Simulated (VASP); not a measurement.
OSZICAR of a VASP run on CoSi₂:

### OSZICAR
```
       N       E                     dE             d eps       ncg     rms          rms(c)
DAV:   1    -0.121024776792E+03   -0.12102E+03   -0.78481E-03  2267   0.128E+00    0.362E-01
DAV:   2    -0.121048405495E+03   -0.23629E-01   -0.16623E-01  2171   0.603E+00    0.150E+00
DAV:   3    -0.121022829728E+03    0.25576E-01   -0.98501E-02  2312   0.484E+00    0.132E-01
DAV:   4    -0.121023046179E+03   -0.21645E-03   -0.42243E-03  2150   0.527E-01    0.665E-02
DAV:   5    -0.121023015175E+03    0.31003E-04   -0.44085E-04  2152   0.276E-01    0.284E-02
DAV:   6    -0.121023010850E+03    0.43252E-05   -0.66084E-05  1996   0.835E-02    0.117E-02
DAV:   7    -0.121023010048E+03    0.80177E-06   -0.60904E-06  1615   0.297E-02
   1 F= -.12102301E+03 E0= -.12102588E+03  d E =0.860052E-02
```

### Question
Which electronic solver shows in the log?

### Answer
It is blocked Davidson (ALGO = Normal, or the opening steps of other solvers). The INCAR had ALGO = Normal.

### Question
How was spin treated?

### Answer
Without spin polarisation: there is no mag entry.

### Question
Can the final energy be trusted as converged?

### Answer
The run converged. It stopped with EDIFF = 1E-6, NELM = 100 (PBEsol GGA, plane waves, VASP's PBE PAW potentials (set 64)). That holds for the electronic loop only: this is a static run with the atoms held fixed, and forces of up to 0.036 eV/Å remain.

The cell is a thin slab with vacuum, built from CoSi2 (fluorite): (110) face. The run is not spin-polarised, so no magnetic state was tried.
